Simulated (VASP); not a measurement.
OSZICAR of a VASP run on LaN (relaxed from the CsCl type structure, space group Pm-3m):

**OSZICAR**
```
       N       E                     dE             d eps       ncg     rms          rms(c)
DAV:   1     0.123950528092E+03    0.12395E+03   -0.62898E+03   848   0.192E+03
DAV:   2    -0.257036448105E+02   -0.14965E+03   -0.14563E+03  1160   0.269E+02
DAV:   3    -0.455620407683E+02   -0.19858E+02   -0.19554E+02  1352   0.135E+02
DAV:   4    -0.464201953901E+02   -0.85815E+00   -0.83051E+00  1432   0.221E+01
DAV:   5    -0.464896265215E+02   -0.69431E-01   -0.68938E-01  1540   0.677E+00    0.763E+00
DAV:   6    -0.389496308853E+02    0.75400E+01   -0.24817E+01  1636   0.267E+01    0.621E+00
DAV:   7    -0.390569504501E+02   -0.10732E+00   -0.57768E+00  1608   0.171E+01    0.207E+00
DAV:   8    -0.398434900243E+02   -0.78654E+00   -0.33519E+00  1660   0.130E+01    0.290E+00
DAV:   9    -0.391899428627E+02    0.65355E+00   -0.12924E+00  1560   0.117E+01    0.469E-01
DAV:  10    -0.392409091774E+02   -0.50966E-01   -0.26817E-01  1664   0.344E+00    0.707E-01
DAV:  11    -0.392532429002E+02   -0.12334E-01   -0.11559E-01  1660   0.299E+00    0.112E-01
DAV:  12    -0.392551328175E+02   -0.18899E-02   -0.10360E-02  1128   0.103E+00    0.158E-01
DAV:  13    -0.392558186683E+02   -0.68585E-03   -0.46049E-03  1608   0.672E-01    0.314E-02
DAV:  14    -0.392558462665E+02   -0.27598E-04   -0.17257E-04  1176   0.136E-01    0.105E-02
DAV:  15    -0.392558619142E+02   -0.15648E-04   -0.46578E-05  1236   0.903E-02    0.604E-03
DAV:  16    -0.392558718286E+02   -0.99143E-05   -0.71084E-06  1440   0.292E-02    0.542E-03
DAV:  17    -0.392558740807E+02   -0.22521E-05   -0.14416E-05  1680   0.334E-02    0.450E-03
DAV:  18    -0.392558752996E+02   -0.12189E-05   -0.88178E-07   820   0.119E-02    0.341E-03
DAV:  19    -0.392558746608E+02    0.63874E-06   -0.10522E-06   820   0.112E-02
   1 F= -.39255875E+02 E0= -.39255845E+02  d E =-.392559E+02
       N       E                     dE             d eps       ncg     rms          rms(c)
DAV:   1    -0.625837114842E+02   -0.23328E+02   -0.79432E+02   896   0.382E+02    0.276E+01
DAV:   2    -0.439005019940E+02    0.18683E+02   -0.36718E+01  1236   0.119E+02    0.117E+01
DAV:   3    -0.400986099823E+02    0.38019E+01   -0.13988E+01  1392   0.496E+01    0.275E+00
DAV:   4    -0.404544176048E+02   -0.35581E+00   -0.96131E-01  1236   0.113E+01    0.193E+00
DAV:   5    -0.405410884479E+02   -0.86671E-01   -0.27992E-01  1440   0.670E+00    0.478E-01
DAV:   6    -0.405466294844E+02   -0.55410E-02   -0.72476E-02  1556   0.338E+00    0.456E-01
DAV:   7    -0.405610238696E+02   -0.14394E-01   -0.51367E-02  1436   0.333E+00    0.252E-01
DAV:   8    -0.405662244497E+02   -0.52006E-02   -0.11840E-02  1152   0.127E+00    0.253E-01
DAV:   9    -0.405688585581E+02   -0.26341E-02   -0.91096E-03  1532   0.139E+00    0.502E-02
DAV:  10    -0.405692986948E+02   -0.44014E-03   -0.25564E-03  1504   0.528E-01    0.477E-02
DAV:  11    -0.405694881308E+02   -0.18944E-03   -0.33913E-04  1200   0.201E-01    0.221E-02
DAV:  12    -0.405695241554E+02   -0.36025E-04   -0.46768E-05  1388   0.755E-02    0.598E-03
DAV:  13    -0.405695251632E+02   -0.10078E-05   -0.22895E-05  1452   0.782E-02    0.541E-03
DAV:  14    -0.405695254930E+02   -0.32979E-06   -0.45280E-06  1004   0.290E-02
   2 F= -.40569525E+02 E0= -.40569597E+02  d E =-.131365E+01
       N       E                     dE             d eps       ncg     rms          rms(c)
DAV:   1    -0.416861649326E+02   -0.11166E+01   -0.42339E+01   916   0.759E+01    0.635E+00
DAV:   2    -0.408930735657E+02    0.79309E+00   -0.38304E+00  1400   0.324E+01    0.257E+00
DAV:   3    -0.408127711145E+02    0.80302E-01   -0.68191E-01  1364   0.110E+01    0.391E-01
DAV:   4    -0.408401611253E+02   -0.27390E-01   -0.38834E-02  1492   0.176E+00    0.287E-01
DAV:   5    -0.408403592307E+02   -0.19811E-03   -0.79035E-03  1436   0.902E-01    0.179E-01
DAV:   6    -0.408413136906E+02   -0.95446E-03   -0.67402E-03  1504   0.820E-01    0.108E-01
DAV:   7    -0.408418665806E+02   -0.55289E-03   -0.17762E-03  1300   0.561E-01    0.552E-02
DAV:   8    -0.408418692441E+02   -0.26635E-05   -0.10064E-03  1604   0.308E-01    0.305E-02
DAV:   9    -0.408419795320E+02   -0.11029E-03   -0.17047E-04   988   0.172E-01    0.834E-03
DAV:  10    -0.408419891236E+02   -0.95916E-05   -0.18857E-05  1444   0.759E-02    0.517E-03
DAV:  11    -0.408419915821E+02   -0.24585E-05   -0.76578E-06  1312   0.331E-02    0.405E-03
DAV:  12    -0.408419943998E+02   -0.28177E-05   -0.54788E-06  1040   0.328E-02    0.718E-04
DAV:  13    -0.408419945719E+02   -0.17208E-06   -0.61743E-07   616   0.127E-02
   3 F= -.40841995E+02 E0= -.40841841E+02  d E =-.158612E+01
       N       E                     dE             d eps       ncg     rms          rms(c)
DAV:   1    -0.408452052898E+02   -0.32109E-02   -0.16871E-01   916   0.504E+00    0.390E-01
DAV:   2    -0.408421498011E+02    0.30555E-02   -0.12860E-02  1432   0.160E+00    0.166E-01
DAV:   3    -0.408415596057E+02    0.59020E-03   -0.37561E-03  1368   0.932E-01    0.519E-02
DAV:   4    -0.408415647890E+02   -0.51833E-05   -0.34101E-04  1496   0.192E-01    0.201E-02
DAV:   5    -0.408415779479E+02   -0.13159E-04   -0.39826E-05  1528   0.675E-02    0.145E-02
DAV:   6    -0.408415833136E+02   -0.53656E-05   -0.70725E-05  1432   0.718E-02    0.182E-02
DAV:   7    -0.408415990279E+02   -0.15714E-04   -0.45257E-05  1528   0.869E-02    0.430E-03
DAV:   8    -0.408415986790E+02    0.34887E-06   -0.22349E-06   936   0.198E-02
   4 F= -.40841599E+02 E0= -.40841444E+02  d E =-.158572E+01
       N       E                     dE             d eps       ncg     rms          rms(c)
DAV:   1    -0.408484666612E+02   -0.68676E-02   -0.31997E-01   924   0.686E+00    0.537E-01
DAV:   2    -0.408426321491E+02    0.58345E-02   -0.24759E-02  1396   0.222E+00    0.228E-01
DAV:   3    -0.408415586271E+02    0.10735E-02   -0.71532E-03  1376   0.129E+00    0.636E-02
DAV:   4    -0.408416264178E+02   -0.67791E-04   -0.59519E-04  1488   0.252E-01    0.282E-02
DAV:   5    -0.408416361235E+02   -0.97057E-05   -0.63337E-05  1504   0.885E-02    0.201E-02
DAV:   6    -0.408416357350E+02    0.38850E-06   -0.10250E-04  1332   0.848E-02    0.224E-02
DAV:   7    -0.408416397948E+02   -0.40597E-05   -0.56894E-05  1560   0.101E-01    0.617E-03
DAV:   8    -0.408416388087E+02    0.98608E-06   -0.33483E-06  1052   0.216E-02
   5 F= -.40841639E+02 E0= -.40841487E+02  d E =-.401297E-04
       N       E                     dE             d eps       ncg     rms          rms(c)
DAV:   1    -0.408437524633E+02   -0.21127E-02   -0.79743E-02   916   0.346E+00    0.268E-01
DAV:   2    -0.408423230897E+02    0.14294E-02   -0.62188E-03  1428   0.111E+00    0.114E-01
DAV:   3    -0.408420466900E+02    0.27640E-03   -0.17811E-03  1372   0.640E-01    0.357E-02
DAV:   4    -0.408420580876E+02   -0.11398E-04   -0.17204E-04  1484   0.130E-01    0.139E-02
DAV:   5    -0.408420643768E+02   -0.62892E-05   -0.19353E-05  1496   0.476E-02    0.984E-03
DAV:   6    -0.408420678980E+02   -0.35212E-05   -0.27794E-05  1420   0.468E-02    0.114E-02
DAV:   7    -0.408420755344E+02   -0.76364E-05   -0.15496E-05  1552   0.537E-02    0.348E-03
DAV:   8    -0.408420759263E+02   -0.39186E-06   -0.60458E-07   536   0.112E-02
   6 F= -.40842076E+02 E0= -.40841922E+02  d E =-.477247E-03
```

Task: Which electronic solver shows in the log?

Result: It is blocked Davidson (ALGO = Normal, or the opening steps of other solvers). The INCAR had ALGO = Normal.

Task: Can the final energy be trusted as converged?

Result: The calculation finished and met its thresholds. It stopped with EDIFF = 1E-6, NELM = 100, NSW = 60 and EDIFFG = -0.01 after 6 ionic steps (r2SCAN meta-GGA, plane waves, VASP's PBE PAW potentials (set 64)). Energy and stress use the plane-wave basis of the starting cell.

The structure was generated: LaN was put into the CsCl type type (Pm-3m), which need not be its known phase. This run relaxes it. Symmetry was kept, so distortions that lower it aren't found.
